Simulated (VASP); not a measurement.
Level of theory: LDA (Ceperley-Alder, Perdew-Zunger) with spin-orbit coupling, VASP's LDA PAW potentials (set 64) (plane waves; VASP 6.6.1).

Input for VASP

File KPOINTS:
```
kpoints
0
Gamma
 3 3 3
0 0 0
```

INCAR:
```
! general
SYSTEM        = MnTlCl3
PREC          = Accurate
ENCUT         = 300   ! plane-wave cut-off (eV)
LREAL         = F   ! projection in real space or not
LASPH         = T   ! aspherical one-centre terms
ISYM          = 0

! electronic loop
EDIFF         = 1E-6   ! SCF stop (eV)
NELM          = 100   ! most electronic steps
ALGO          = Normal
LMAXMIX       = 4   ! l cut-off of mixed one-centre charges

! smearing
ISMEAR        = -1
SIGMA         = 0.02   ! width (eV)

! functional
GGA_COMPAT    = F

! spin
LSORBIT       = T
LNONCOLLINEAR = T

! ions
ISIF          = 2

! output
LWAVE         = F
LCHARG        = F
LORBIT        = 11   ! lm-projected
```

**POSCAR**
```
MnTlCl3
1
    5.0692700000     0.0000000000     0.0000000000
    0.0000000000     5.0692700000     0.0000000000
    0.0000000000     0.0000000000     5.0692700000
Mn Tl Cl
1 1 3
Direct
  0.5001610000   0.5079440000   0.5070570000
 -0.0058770000  -0.0083350000  -0.0006000000
  0.0083180000   0.5123900000   0.5060010000
  0.5208940000  -0.0149360000   0.4998440000
  0.4765040000   0.5029360000  -0.0123020000
```

POTCAR, in this order: Mn_pv Tl_d Cl (LDA.64 set). Program: vasp_ncl. The INCAR's line for the spin-polarised start is left out here.

Output

### OUTCAR
```
 ion  position               nearest neighbor table
   1  0.500  0.508  0.507-   4 2.42   5 2.44   3 2.49   3 2.58   5 2.64   4 2.65
   2  0.994  0.992  0.999-
   3  0.008  0.512  0.506-   1 2.49   1 2.58
   4  0.521  0.985  0.500-   1 2.42   1 2.65
   5  0.477  0.503  0.988-   1 2.44   1 2.64
 Subroutine IBZKPT returns following result:
 Found     27 irreducible k-points:

 Following reciprocal coordinates:
            Coordinates               Weight
  0.000000  0.000000  0.000000      1.000000
  0.333333  0.000000  0.000000      1.000000
 -0.333333  0.000000  0.000000      1.000000
  0.000000  0.333333  0.000000      1.000000
  0.000000 -0.333333  0.000000      1.000000
  0.000000  0.000000  0.333333      1.000000
  0.000000  0.000000 -0.333333      1.000000
  0.333333  0.333333  0.000000      1.000000
 -0.333333 -0.333333  0.000000      1.000000
  0.000000  0.333333  0.333333      1.000000
  0.000000 -0.333333 -0.333333      1.000000
  0.333333  0.000000  0.333333      1.000000
 -0.333333  0.000000 -0.333333      1.000000
 -0.333333  0.333333  0.000000      1.000000
  0.333333 -0.333333  0.000000      1.000000
 -0.333333  0.000000  0.333333      1.000000
  0.333333  0.000000 -0.333333      1.000000
  0.000000 -0.333333  0.333333      1.000000
  0.000000  0.333333 -0.333333      1.000000
  0.333333  0.333333  0.333333      1.000000
 -0.333333 -0.333333 -0.333333      1.000000
 -0.333333  0.333333  0.333333      1.000000
  0.333333 -0.333333 -0.333333      1.000000
 -0.333333 -0.333333  0.333333      1.000000
  0.333333  0.333333 -0.333333      1.000000
  0.333333 -0.333333  0.333333      1.000000
 -0.333333  0.333333 -0.333333      1.000000
   k-points           NKPTS =     27   k-points in BZ     NKDIM =     27   number of bands    NBANDS=     60
   number of dos      NEDOS =    301   number of ions     NIONS =      5
   total plane-waves  NPLWV =  27000
   dimension x,y,z NGX =    30 NGY =   30 NGZ =   30
   dimension x,y,z NGXF=    60 NGYF=   60 NGZF=   60
   ions per type =               1   1   3
   PREC   = accura    normal or accurate (medium, high low for compatibility)
   ISTART =      0    job   : 0-new  1-cont  2-samecut
   ICHARG =      2    charge: 1-file 2-atom 10-const
   ISPIN  =      1    spin polarized calculation?
   LNONCOLLINEAR =      T non collinear calculations
   LSORBIT =      T    spin-orbit coupling
   INIWAV =      1    electr: 0-lowe 1-rand  2-diag
   ENCUT  =  300.0 eV  22.05 Ry    4.70 a.u.   7.16  7.16  7.16*2*pi/ulx,y,z
   NELM   =    100;   NELMIN=  2; NELMDL= -5     # of ELM steps
   EDIFF  = 0.1E-05   stopping-criterion for ELM
   LREAL  =      F    real-space projection
   NLSPLINE    = F    spline interpolate recip. space projectors
   LMAXMIX     =    4 max onsite mixed and CHGCAR
   VOSKOWN=      0    Vosko Wilk Nusair interpolation
   EDIFFG = 0.1E-04   stopping-criterion for IOM
   NSW    =      0    number of steps for IOM
   NBLOCK =      1;   KBLOCK =      1    inner block; outer block
   IBRION =     -1    ionic relax: 0-MD 1-quasi-New 2-CG
   NFREE  =      0    steps in history (QN), initial steepest desc. (CG)
   ISIF   =      2    stress and relaxation
   ISYM   =      0    0-nonsym 1-usesym 2-fastsym
   TEIN   =    0.0    initial temperature
   TEBEG  =    0.0;   TEEND  =   0.0 temperature during run
   SMASS  =  -3.00    Nose mass-parameter (am)
   PSTRESS=    0.0 pullay stress
   NELECT =      47.0000    total number of electrons
   EFERMI =   0.00;   METHOD = LEGACY
   ISMEAR =    -1;   SIGMA  =   0.02  broadening in eV -4-tet -1-fermi 0-gaus
   IALGO  =     38    algorithm
   LDIAG  =      T    sub-space diagonalisation (order eigenvalues)
   IMIX   =      4    mixing-type and parameters
...
```

OSZICAR:
```
       N       E                     dE             d eps       ncg     rms          rms(c)
DAV:   1     0.304764312102E+03    0.30476E+03   -0.18141E+04  3600   0.978E+02
DAV:   2     0.394623411241E+01   -0.30082E+03   -0.28275E+03  3632   0.286E+02
DAV:   3    -0.247756316179E+02   -0.28722E+02   -0.28298E+02  3708   0.898E+01
DAV:   4    -0.254160223895E+02   -0.64039E+00   -0.63831E+00  3532   0.143E+01
DAV:   5    -0.254292221931E+02   -0.13200E-01   -0.13198E-01  3644   0.219E+00    0.125E+01
DAV:   6    -0.239835942061E+02    0.14456E+01   -0.88063E+00  4080   0.214E+01    0.106E+01
DAV:   7    -0.239634978337E+02    0.20096E-01   -0.90497E-01  3320   0.712E+00    0.651E+00
DAV:   8    -0.239427710403E+02    0.20727E-01   -0.65558E-02  3548   0.182E+00    0.326E+00
DAV:   9    -0.239283071581E+02    0.14464E-01   -0.16023E-02  3452   0.115E+00    0.391E-01
DAV:  10    -0.239290814230E+02   -0.77426E-03   -0.46024E-03  3420   0.345E-01    0.176E-01
DAV:  11    -0.239290952236E+02   -0.13801E-04   -0.21280E-04  3452   0.101E-01    0.833E-02
DAV:  12    -0.239291049429E+02   -0.97193E-05   -0.25982E-04  3388   0.896E-02    0.470E-02
DAV:  13    -0.239291009189E+02    0.40240E-05   -0.23342E-05  3652   0.287E-02    0.222E-02
DAV:  14    -0.239290993465E+02    0.15724E-05   -0.12045E-05  3336   0.167E-02    0.695E-03
DAV:  15    -0.239290996812E+02   -0.33472E-06   -0.61153E-07  2416   0.423E-03
   1 F= -.23929100E+02 E0= -.23929100E+02  d E =-.525381E-12  mag=    -0.0000     0.0001     4.9981
```

File OUTCAR:
```
------------------------ aborting loop because EDIFF is reached ----------------------------------------
  FORCE on cell =-STRESS in cart. coord.  units (eV):
  Direction    XX          YY          ZZ          XY          YZ          ZX
  --------------------------------------------------------------------------------------
  Total       -3.8921520     -3.7441665     -3.7835076     -0.0227728     -0.0522190      0.0652272
  in kB      -47.8700747    -46.0499816    -46.5338439     -0.2800858     -0.6422483      0.8022374
  external PRESSURE =     -46.8179667 kB  Pullay stress =       0.0000000 kB
  volume of cell :      130.27
      direct lattice vectors                 reciprocal lattice vectors
     5.069270000  0.000000000  0.000000000     0.197267062  0.000000000  0.000000000
     0.000000000  5.069270000  0.000000000     0.000000000  0.197267062  0.000000000
     0.000000000  0.000000000  5.069270000     0.000000000  0.000000000  0.197267062
 POSITION                                       TOTAL-FORCE (eV/Angst)
 -----------------------------------------------------------------------------------
      2.53545      2.57491      2.57041         0.024361     -0.120204     -0.086798
      5.03948      5.02702      5.06623        -0.000536     -0.046529     -0.013095
      0.04217      2.59744      2.56506        -0.150825     -0.115798     -0.096935
      2.64055      4.99356      2.53384        -0.002194      0.369580     -0.074551
      2.41553      2.54952      5.00691         0.129194     -0.087049      0.271378
 -----------------------------------------------------------------------------------
    total drift:                               -0.000378     -0.001254     -0.001434
  FREE ENERGIE OF THE ION-ELECTRON SYSTEM (eV)
  ---------------------------------------------------
  free  energy   TOTEN  =       -23.9290996812 eV

  energy  without entropy=      -23.9290996812  energy(sigma->0) =      -23.92909968

 total charge

# of ion       s       p       d       tot
------------------------------------------
    1        0.201   6.155   4.924  11.279
    2        1.309   0.080   9.649  11.038
    3        1.591   3.499   0.000   5.091
    4        1.591   3.501   0.000   5.093
    5        1.591   3.500   0.000   5.092
--------------------------------------------------
tot          6.284  16.735  14.573  37.592

 magnetization (x)

# of ion       s       p       d       tot
------------------------------------------
    1        0.000   0.000   0.000   0.000
    2       -0.000  -0.000  -0.000  -0.000
    3       -0.000  -0.000   0.000  -0.000
    4        0.000  -0.000   0.000  -0.000
    5        0.000   0.000   0.000   0.000
--------------------------------------------------
tot         -0.000  -0.000   0.000  -0.000

 magnetization (y)

# of ion       s       p       d       tot
------------------------------------------
    1        0.000   0.000   0.000   0.000
    2       -0.000  -0.000   0.000  -0.000
    3        0.000   0.000   0.000   0.000
    4       -0.000  -0.000   0.000  -0.000
    5        0.000   0.000   0.000   0.000
--------------------------------------------------
tot          0.000   0.000   0.000   0.000

 magnetization (z)

# of ion       s       p       d       tot
------------------------------------------
    1        0.032   0.028   4.344   4.404
    2        0.000   0.002   0.000   0.002
    3        0.007   0.061   0.000   0.069
    4        0.007   0.063   0.000   0.071
    5        0.007   0.063   0.000   0.070
--------------------------------------------------
tot          0.055   0.217   4.344   4.616

 Ion:    1  E_soc:     -0.0286379

 Ion:    2  E_soc:     -0.3421116

 Ion:    3  E_soc:     -0.0033236

 Ion:    4  E_soc:     -0.0033282

 Ion:    5  E_soc:     -0.0031681
```
(Selected blocks of OUTCAR.)

**OUTCAR**
```
 val. band max:        2.4598355524   @ k =  -0.3333   0.3333  -0.3333

 cond. band min:       3.7007618200   @ k =   0.0000   0.0000   0.0000


 Fermi energy:         2.9985218986

 k-point     1 :       0.0000    0.0000    0.0000
  band No.  band energies     occupation
      1     -47.4597      1.00000
      2     -47.0546      1.00000
      3     -46.5496      1.00000
      4     -42.9424      1.00000
      5     -42.5431      1.00000
      6     -42.2002      1.00000
      7     -12.6762      1.00000
      8     -12.5344      1.00000
      9     -11.9038      1.00000
     10     -11.8722      1.00000
     11     -11.7728      1.00000
     12     -11.7434      1.00000
     13      -9.3660      1.00000
     14      -9.3652      1.00000
     15      -9.3644      1.00000
     16      -9.3641      1.00000
     17      -7.1779      1.00000
     18      -7.1768      1.00000
     19      -7.1765      1.00000
     20      -7.1762      1.00000
     21      -7.1753      1.00000
     22      -7.1749      1.00000
     23      -2.1714      1.00000
     24      -2.1386      1.00000
     25      -2.0575      1.00000
     26      -2.0473      1.00000
     27      -2.0222      1.00000
     28      -1.8317      1.00000
     29      -1.8225      1.00000
     30      -1.8127      1.00000
     31      -0.1317      1.00000
     32      -0.0438      1.00000
     33       0.0016      1.00000
     34       0.1011      1.00000
     35       0.1364      1.00000
     36       0.1661      1.00000
     37       0.1897      1.00000
     38       0.2260      1.00000
     39       0.2502      1.00000
     40       0.3183      1.00000
     41       0.3384      1.00000
     42       0.3729      1.00000
     43       0.4371      1.00000
     44       0.4526      1.00000
     45       0.5232      1.00000
     46       0.6440      1.00000
     47       0.7591      1.00000
     48       3.7008      0.00000
     49       3.7226      0.00000
     50       3.7491      0.00000
     51       4.1994      0.00000
...
```

At this cut-off the stress carries a Pulay error, which pulls relaxed volumes low. The run has a spin-polarised start. With one Mn per cell, all Mn moments are parallel (ferromagnetic); antiferromagnetic order, which this compound takes at low temperature, needs a larger cell.

The structure comes from a computed database's MnTlCl3 entry; how it stands against other phases isn't given here. The cell was not relaxed at this level, atoms are displaced from their ideal sites. The run is one of a series of settings (GGA_COMPAT = .FALSE., ISPIN removed, ISYM = 0, LNONCOLLINEAR = .TRUE., LSORBIT = .TRUE., another spin-polarised start, program vasp_ncl against the base run), some of them coarse on purpose.
